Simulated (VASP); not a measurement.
# NaCuS2 (Cmc2_1) in VASP: single point with PBEsol

Aim: the single point of NaCuS2 with PBEsol.

Program: VASP 6.6.1. These are calculated values, not measurements. Logs are shortened: lines on timing, memory, paths and dates and some standing lists are left out, and cuts for length are marked.

### 1 The cell of the first run

The structure is orthorhombic, space group Cmc2_1 (No. 36). The conventional cell has a = 3.346 Å, b = 13.704 Å, c = 7.162 Å, α = 90.00°, β = 90.00°, γ = 90.00°. Cu (site symmetry m) has 4 S at 2.20 Å within 2.9 Å. Within 2.9 Å of S (site symmetry m) lie 2 Cu at 2.20 Å and 2 Na at 2.79 Å and 1 S at 2.86 Å. Within 2.9 Å of S (site symmetry m) lie 2 Cu at 2.20 Å and 3 Na at 2.83 to 2.89 Å and 1 S at 2.86 Å. Within 3.7 Å of Na (site symmetry m) lie 5 S at 2.79 to 2.89 Å and 1 Cu at 3.20 Å and 2 Na at 3.35 Å.

### 2 Single point, PBEsol, collinear spin

INCAR reads:

```
SYSTEM = NaCuS2
PREC = Accurate ; ENCUT = 520
EDIFF = 1E-6 ; ISMEAR = -1
SIGMA = 0.05 ; LREAL = .False.
LASPH = .True. ; NELM = 150
ALGO = Normal ; ISIF = 2
LWAVE = .False. ; LCHARG = .False.
ISPIN = 2 ; MAGMOM = 0.6 0.6 0 0 0 0 0 0
LORBIT = 11 ; LMAXMIX = 4
GGA = PS ; NBANDS = 44
KPAR = 4
```

KPOINTS reads:

```
regular mesh
0
Gamma
  8 8 4
  0 0 0
```

POSCAR reads:

```
NaCuS2
1.0
    1.6729992714     -6.8519780251      0.0000000000
    1.6729992714      6.8519780251      0.0000000000
    0.0000000000      0.0000000000      7.1619775756
Cu S Na
2 4 2
Direct
    0.1333826880      0.8666173120      0.5390203816
    0.8666173120      0.1333826880      0.0390203816
    0.5568882285      0.4431117715      0.4046023577
    0.7095467370      0.2904532630      0.6764809684
    0.2904532630      0.7095467370      0.1764809684
    0.4431117715      0.5568882285      0.9046023577
    0.6331934001      0.3668065999      0.0432962924
    0.3668065999      0.6331934001      0.5432962924
```

Potentials or basis: VASP PAW PBE potentials, release 64 (Cu, S, Na_pv).

Launch:

```
$ cat potpaw_PBE.64/Cu/POTCAR potpaw_PBE.64/S/POTCAR potpaw_PBE.64/Na_pv/POTCAR > POTCAR
$ mpirun -np 4 vasp_std > vasp.out
```

OUTCAR:

```text
SYSTEM = NaCuS2
   PREC = Accurate
   ENCUT = 520
   EDIFF = 1E-6
   ISMEAR = -1
   LREAL = .False.
   LASPH = .True.
   NELM = 150
   ISIF = 2
   ISPIN = 2
   LORBIT = 11
   GGA = PS

 ion  position               nearest neighbor table
   1  0.133  0.867  0.539-   3 2.20   3 2.20   4 2.20   4 2.20
   2  0.867  0.133  0.039-   6 2.20   6 2.20   5 2.20   5 2.20
   3  0.557  0.443  0.405-   1 2.20   1 2.20   8 2.79   7 2.79
   4  0.710  0.290  0.676-   1 2.20   1 2.20
   5  0.290  0.710  0.176-   2 2.20   2 2.20
   6  0.443  0.557  0.905-   2 2.20   2 2.20   7 2.79   8 2.79
   7  0.633  0.367  0.043-   6 2.79   3 2.79
   8  0.367  0.633  0.543-   3 2.79   6 2.79

  LATTYP: Found a base centered orthorhombic cell.
 ALAT       =     3.3459985428
 B/A-ratio  =     4.0956252296
 C/A-ratio  =     2.1404604587

  Lattice vectors:

 A1 = (   1.6729992714,  -6.8519780251,   0.0000000000)
 A2 = (   1.6729992714,   6.8519780251,   0.0000000000)
 A3 = (   0.0000000000,   0.0000000000,   7.1619775756)

Analysis of symmetry for initial positions (statically):
=====================================================================
 Subroutine PRICEL returns:
 Original cell was already a primitive cell.

 Routine SETGRP: Setting up the symmetry group for a
 base centered orthorhombic supercell.

 Subroutine GETGRP returns: Found  4 space group operations
 (whereof  2 operations were pure point group operations)
 out of a pool of  8 trial point group operations.

The static configuration has the point symmetry C_1h.
 The point group associated with its full space group is C_2v.

Analysis of symmetry for dynamics (positions and initial velocities):
=====================================================================
 Subroutine PRICEL returns:
 Original cell was already a primitive cell.

 Routine SETGRP: Setting up the symmetry group for a
 base centered orthorhombic supercell.

 Subroutine GETGRP returns: Found  4 space group operations
 (whereof  2 operations were pure point group operations)
 out of a pool of  8 trial point group operations.

The dynamic configuration has the point symmetry C_1h.
 The point group associated with its full space group is C_2v.

Analysis of structural, dynamic, and magnetic symmetry:
=====================================================================
 Subroutine PRICEL returns:
 Original cell was already a primitive cell.

 Routine SETGRP: Setting up the symmetry group for a
 base centered orthorhombic supercell.

 Subroutine GETGRP returns: Found  4 space group operations
 (whereof  2 operations were pure point group operations)
 out of a pool of  8 trial point group operations.

The overall configuration has the point symmetry C_1h.
 The point group associated with its full space group is C_2v.

 Subroutine INISYM returns: Found  4 space group operations
 (whereof  2 operations are pure point group operations),
 and found     1 'primitive' translations

----------------------------------------------------------------------------------------

                                     Primitive cell

  volume of cell :     164.2006

  direct lattice vectors                    reciprocal lattice vectors
     1.672999271 -6.851978025  0.000000000     0.298864446 -0.072971629  0.000000000
     1.672999271  6.851978025  0.000000000     0.298864446  0.072971629  0.000000000
     0.000000000  0.000000000  7.161977576     0.000000000  0.000000000  0.139626240

  length of vectors
     7.053263742  7.053263742  7.161977576     0.307643975  0.307643975  0.139626240

  position of ions in fractional coordinates (direct lattice)
     0.133382688  0.866617312  0.539020382
     0.866617312  0.133382688  0.039020382
     0.556888229  0.443111771  0.404602358
     0.709546737  0.290453263  0.676480968
     0.290453263  0.709546737  0.176480968
     0.443111771  0.556888229  0.904602358
     0.633193400  0.366806600  0.043296292
     0.366806600  0.633193400  0.543296292

  ion indices of the primitive-cell ions
   primitive index   ion index
                 1           1
                 2           2
                 3           3
                 4           4
                 5           5
                 6           6
                 7           7
                 8           8

----------------------------------------------------------------------------------------

 KPOINTS: regular mesh

Automatic generation of k-mesh.
 Grid dimensions read from file:
 generate k-points for:    8    8    4

 Generating k-lattice:

  Cartesian coordinates                     Fractional coordinates (reciprocal lattice)
     0.037358056 -0.009121454  0.000000000     0.125000000 -0.000000000  0.000000000
     0.037358056  0.009121454  0.000000000    -0.000000000  0.125000000  0.000000000
     0.000000000  0.000000000  0.034906560     0.000000000  0.000000000  0.250000000

  Length of vectors
     0.038455497  0.038455497  0.034906560

  Shift w.r.t. Gamma in fractional coordinates (k-lattice)
     0.000000000  0.000000000  0.000000000

 Subroutine IBZKPT returns following result:
 ===========================================

 Found     63 irreducible k-points:

 Following reciprocal coordinates:
            Coordinates               Weight
  0.000000  0.000000  0.000000      1.000000
  0.125000 -0.000000  0.000000      4.000000
  0.250000 -0.000000  0.000000      4.000000
  0.375000  0.000000  0.000000      4.000000
  0.500000 -0.000000  0.000000      2.000000
  0.125000  0.125000  0.000000      2.000000
[... 16 lines left out ...]
  0.125000 -0.000000  0.250000      8.000000
  0.250000 -0.000000  0.250000      8.000000
 [... further k-points ...]
   k-points           NKPTS =     63   k-points in BZ     NKDIM =     63   number of bands    NBANDS=     44
   number of dos      NEDOS =    301   number of ions     NIONS =      8
   total plane-waves  NPLWV = 157464
   dimension x,y,z NGX =    54 NGY =   54 NGZ =   54
   dimension x,y,z NGXF=   108 NGYF=  108 NGZF=  108
   ions per type =               2   4   2
   NGX,Y,Z   is equivalent  to a cutoff of  12.73, 12.73, 12.53 a.u.
   NGXF,Y,Z  is equivalent  to a cutoff of  25.46, 25.46, 25.07 a.u.
 SYSTEM =  NaCuS2
   PREC   = accura    normal or accurate (medium, high low for compatibility)
   ISTART =      0    job   : 0-new  1-cont  2-samecut
   ICHARG =      2    charge: 1-file 2-atom 10-const
   ISPIN  =      2    spin polarized calculation?
   LNONCOLLINEAR =      F non collinear calculations
   LSORBIT =      F    spin-orbit coupling
   LASPH  =      T    aspherical Exc in radial PAW
   ENCUT  =  520.0 eV  38.22 Ry    6.18 a.u.  13.11 13.11 13.32*2*pi/ulx,y,z
   NELM   =    150;   NELMIN=  2; NELMDL= -5     # of ELM steps
   EDIFF  = 0.1E-05   stopping-criterion for ELM
   LREAL  =      F    real-space projection
   EDIFFG = 0.1E-04   stopping-criterion for IOM
   NSW    =      0    number of steps for IOM
   IBRION =     -1    ionic relax: 0-MD 1-quasi-New 2-CG
   NFREE  =      0    steps in history (QN), initial steepest desc. (CG)
   ISIF   =      2    stress and relaxation
   ISYM   =      2    0-nonsym 1-usesym 2-fastsym
   POTIM  = 0.5000    time-step for ionic-motion
   TEBEG  =    0.0;   TEEND  =   0.0 temperature during run
   PSTRESS=    0.0 pullay stress
   NELECT =      60.0000    total number of electrons
   NUPDOWN=      -1.0000    fix difference up-down
   EMIN   =  10.00;   EMAX   =-10.00  energy-range for DOS
   EFERMI =   0.00;   METHOD = LEGACY
   ISMEAR =    -1;   SIGMA  =   0.05  broadening in eV -4-tet -1-fermi 0-gaus
   EFERMI_NEDOS =   21; number of points for ismear=-14 and -15
   IALGO  =     38    algorithm
   IMIX   =      4    mixing-type and parameters
     AMIX     =   0.40;   BMIX     =  1.00
     AMIX_MAG =   1.60;   BMIX_MAG =  1.00
  volume/ion in A,a.u.               =      20.53       138.51
  Fermi-wavevector in a.u.,A,eV,Ry     =   1.170398  2.211732 18.637699  1.369832
  Thomas-Fermi vector in A             =   2.306857
   LORBIT       =     11    0 simple, 1 ext, 2 COOP (PROOUT), +10 PAW based schemes
   GGA     = PS    functional components
   LHFCALC =     F    Hartree Fock is set to
   AEXX    =    0.0000 exact exchange contribution
   IVDW    =     0    specifies the selected vdW correction
   LEPSILON=     F    determine dielectric tensor
   LRPA    =     F    only Hartree local field effects (RPA)
 spin polarized calculation
  energy-cutoff  :      520.00
  volume of cell :      164.20
 maximum number of plane-waves:      4443
 NGX is ok and might be reduce to    54
   NGX = 27   NGY = 27   NGZ = 27

 number of electron      60.0000003 magnetization       0.0002338

 number of electron      60.0000003 magnetization      -0.0000597

 Free energy of the ion-electron system (eV)
  ---------------------------------------------------
  ext. energy  EPLUGINS =         0.00000000
  ---------------------------------------------------
  free energy    TOTEN  =       -32.72403295 eV

  energy without entropy =      -32.72399368  energy(sigma->0) =      -32.72401331

 E-fermi :   2.7645     XC(G=0):  -9.1050

 val. band max:        2.4127341138   @ k =   0.0000   0.0000   0.0000
 cond. band min:       3.1845196360   @ k =   0.3750   0.3750   0.0000
 fundamental gap:      0.7717855222
 Fermi energy:         2.7645315238

 spin component 1

 k-point     1 :       0.0000    0.0000    0.0000
  band No.  band energies     occupation
      1     -20.2560      1.00000
      2     -20.2560      1.00000
      3     -20.2185      1.00000
      4     -20.2180      1.00000
      5     -20.2048      1.00000
      6     -20.2041      1.00000
[... 34 lines left out ...]
     41      10.3569      0.00000
     42      10.6504      0.00000
[... 994 lines left out ...]
      2     -20.2845      1.00000
      3     -20.2141      1.00000
      4     -20.2138      1.00000
      5     -20.2015      1.00000
      6     -20.2011      1.00000
[... 34 lines left out ...]
     41      10.7432      0.00000
     42      11.4236      0.00000

 [... further k-points ...]

 spin component 2

 k-point     1 :       0.0000    0.0000    0.0000
  band No.  band energies     occupation
      1     -20.2560      1.00000
      2     -20.2560      1.00000
      3     -20.2185      1.00000
      4     -20.2180      1.00000
      5     -20.2048      1.00000
      6     -20.2041      1.00000
[... 34 lines left out ...]
     41      10.3568      0.00000
     42      10.6504      0.00000
[... 994 lines left out ...]
      2     -20.2845      1.00000
      3     -20.2141      1.00000
      4     -20.2138      1.00000
      5     -20.2015      1.00000
      6     -20.2011      1.00000
[... 34 lines left out ...]
     41      10.7432      0.00000
     42      11.4236      0.00000

 [... further k-points ...]

 [bands above 42 left out]

------------------------ aborting loop because EDIFF is reached ----------------------------------------

  FORCE on cell =-STRESS in cart. coord.  units (eV):
  Direction    XX          YY          ZZ          XY          YZ          ZX
  --------------------------------------------------------------------------------------
  -------------------------------------------------------------------------------------
  Total        0.1072484      0.0008739     -0.0090070      0.0000000      0.0000000      0.0000000
  in kB        1.0464695      0.0085275     -0.0878855      0.0000000      0.0000000      0.0000000
  external PRESSURE =       0.3223705 kB  Pullay stress =       0.0000000 kB

 VOLUME and BASIS-vectors are now :
 -----------------------------------------------------------------------------
  energy-cutoff  :      520.00
  volume of cell :      164.20
      direct lattice vectors                 reciprocal lattice vectors
     1.672999271 -6.851978025  0.000000000     0.298864446 -0.072971629  0.000000000
     1.672999271  6.851978025  0.000000000     0.298864446  0.072971629  0.000000000
     0.000000000  0.000000000  7.161977576     0.000000000  0.000000000  0.139626240

 POSITION                                       TOTAL-FORCE (eV/Angst)
 -----------------------------------------------------------------------------------
      1.67300      5.02411      3.86045         0.000000      0.006435     -0.001765
      1.67300     -5.02411      0.27946         0.000000     -0.006435     -0.001765
      1.67300     -0.77959      2.89775         0.000000     -0.001700      0.000565
      1.67300     -2.87162      4.84494         0.000000     -0.001745      0.000624
      1.67300      2.87162      1.26395         0.000000      0.001745      0.000624
      1.67300      0.77959      6.47874         0.000000      0.001700      0.000565
      1.67300     -1.82528      0.31009         0.000000     -0.002510      0.000575
      1.67300      1.82528      3.89108         0.000000      0.002510      0.000575
 -----------------------------------------------------------------------------------
    total drift:                               -0.000003     -0.000000     -0.003439

  FREE ENERGIE OF THE ION-ELECTRON SYSTEM (eV)
  ---------------------------------------------------
  free  energy   TOTEN  =       -32.7240329527 eV

  energy  without entropy=      -32.7239936761  energy(sigma->0) =      -32.72401331

 total charge

# of ion       s       p       d       tot
------------------------------------------
    1        0.475   0.508   9.109  10.092
    2        0.475   0.508   9.109  10.092
    3        1.341   2.325   0.000   3.667
    4        1.339   2.332   0.000   3.671
    5        1.339   2.332   0.000   3.671
    6        1.341   2.325   0.000   3.667
    7        0.057   5.987   0.000   6.045
    8        0.057   5.987   0.000   6.045
--------------------------------------------------
tot          6.426  22.305  18.217  46.948

 magnetization (x)

# of ion       s       p       d       tot
------------------------------------------
    1       -0.000  -0.000   0.000  -0.000
    2       -0.000  -0.000   0.000  -0.000
    3        0.000   0.000   0.000   0.000
    4        0.000   0.000   0.000   0.000
    5        0.000   0.000   0.000   0.000
    6        0.000   0.000   0.000   0.000
    7       -0.000  -0.000   0.000  -0.000
    8       -0.000  -0.000   0.000  -0.000
--------------------------------------------------
tot         -0.000  -0.000   0.000   0.000
```

It took 15 min on 4 MPI ranks of Intel Xeon Platinum 8259CL at 2.50GHz (Skylake/Cascade Lake), shared host; peak memory 0.96 GiB.

What came out:

| Quantity | Value |
| --- | --- |
| Free energy | -32.7240 eV |
| Pressure | 0.0 GPa |
| Largest force | 0.007 eV/Å |
| Band gap on the k mesh | 0.77 eV (least direct gap 1.19 eV) |
| Net moment | 0.00 μB per cell |
| Valence electrons inside the program's atomic spheres | Cu 10.09; S 3.67; Na 6.04 |

Forces on the atoms (eV/Å):
```
Cu   0.000  0.006 -0.002
Cu   0.000 -0.006 -0.002
S    0.000 -0.002  0.001
S    0.000 -0.002  0.001
S    0.000  0.002  0.001
S    0.000  0.002  0.001
Na   0.000 -0.003  0.001
Na   0.000  0.003  0.001
```

Stress tensor (GPa, compression positive):
```
 0.10  0.00  0.00
 0.00  0.00  0.00
 0.00  0.00 -0.01
```

Caveat: the PAW data sets were made with another functional, which shifts forces and pressure a little.
